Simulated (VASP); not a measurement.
Computed with PBE GGA with D3 dispersion (Becke-Johnson damping), VASP's PBE PAW potentials (set 64) (plane waves; VASP).

Input for VASP

### KPOINTS
```
Regular mesh
0
Gamma
12 12 1
0 0 0
```

INCAR:
```
! general
SYSTEM  = WSe2 bilayer
PREC    = Normal
ENCUT   = 400   ! plane-wave cut-off (eV)
LREAL   = .FALSE.
LASPH   = .TRUE.   ! aspherical one-centre terms

! electronic loop
EDIFF   = 1E-6
NELM    = 100   ! most electronic steps
NELMIN  = 4
ALGO    = Normal   ! blocked Davidson
LMAXMIX = 6   ! l cut-off of mixed one-centre charges

! smearing
ISMEAR  = 0
SIGMA   = 0.05

! functional
GGA     = PE   ! PBE
IVDW    = 12   ! D3, Becke-Johnson

! output
LWAVE   = .FALSE.
LCHARG  = .FALSE.
LORBIT  = 11
LVHAR   = .TRUE.
```

### POSCAR
```
WSe2 bilayer
25.4968850
  0.1287871866   0.0000000000   0.0000000000
 -0.0643935933   0.1115329616   0.0000000000
  0.0000000000   0.0000000000   0.9999999881
W Se
2 4
Direct
  0.6666670000   0.3333330000   0.3746075419
  0.3333330000   0.6666670000   0.6253924581
  0.3333330000   0.6666670000   0.4407347114
  0.3333330000   0.6666670000   0.3084457042
  0.6666670000   0.3333330000   0.6915542958
  0.6666670000   0.3333330000   0.5592652886
```

POTCAR, in this order: W_sv Se (PBE.64 set). Program: vasp_std. Read from the step before: WAVECAR.

The resulting files:

**OSZICAR**
```
       N       E                     dE             d eps       ncg     rms          rms(c)
DAV:   1    -0.431547764161E+02   -0.43155E+02   -0.67652E-04  1254   0.288E-01    0.382E-03
DAV:   2    -0.431547753894E+02    0.10267E-05   -0.57777E-06  1271   0.172E-02    0.199E-03
DAV:   3    -0.431547754412E+02   -0.51826E-07   -0.66680E-07   785   0.473E-03    0.115E-03
DAV:   4    -0.431547754752E+02   -0.33932E-07   -0.13040E-07   659   0.268E-03
   1 F= -.45577345E+02 E0= -.45577345E+02  d E =-.855020E-11
```

File OUTCAR:
```
------------------------ aborting loop because EDIFF is reached ----------------------------------------
 Edisp (eV)   -2.42257
  FORCE on cell =-STRESS in cart. coord.  units (eV):
  Direction    XX          YY          ZZ          XY          YZ          ZX
  --------------------------------------------------------------------------------------
  Total       0.00868     0.00868     0.01342    -0.00000     0.00000     0.00000
  in kB       0.05839     0.05839     0.09030    -0.00000     0.00000     0.00000
  external pressure =        0.07 kB  Pullay stress =        0.00 kB
  volume of cell :      238.09
      direct lattice vectors                 reciprocal lattice vectors
     3.283672086  0.000000000  0.000000000     0.304537108  0.175824603  0.000000000
    -1.641836043  2.843743096  0.000000000     0.000000000  0.351649205  0.000000000
     0.000000000  0.000000000 25.496884697     0.000000000  0.000000000  0.039220478
 POSITION                                       TOTAL-FORCE (eV/Angst)
 -----------------------------------------------------------------------------------
      1.64184      0.94791      9.55133        -0.000000      0.000000     -0.005129
     -0.00000      1.89583     15.94556         0.000000     -0.000000      0.005129
     -0.00000      1.89583     11.23736        -0.000000      0.000000      0.002401
     -0.00000      1.89583      7.86440        -0.000000      0.000000     -0.005431
      1.64184      0.94791     17.63248         0.000000      0.000000      0.005431
      1.64184      0.94791     14.25952         0.000000      0.000000     -0.002401
 -----------------------------------------------------------------------------------
    total drift:                                0.000000     -0.000000      0.000000
  FREE ENERGIE OF THE ION-ELECTRON SYSTEM (eV)
  ---------------------------------------------------
  free  energy   TOTEN  =       -45.5773454802 eV

  energy  without entropy=      -45.5773454802  energy(sigma->0) =      -45.57734548

 total charge

# of ion       s       p       d       tot
------------------------------------------
    1        2.309   6.278   3.374  11.961
    2        2.309   6.278   3.374  11.961
    3        1.477   2.352   0.071   3.900
    4        1.475   2.354   0.068   3.896
    5        1.475   2.354   0.068   3.896
    6        1.477   2.352   0.071   3.900
--------------------------------------------------
tot         10.522  21.966   7.026  39.514
```
(Selected blocks of OUTCAR.)

The cell is a sheet with vacuum, built from WSe2 (2H layered).
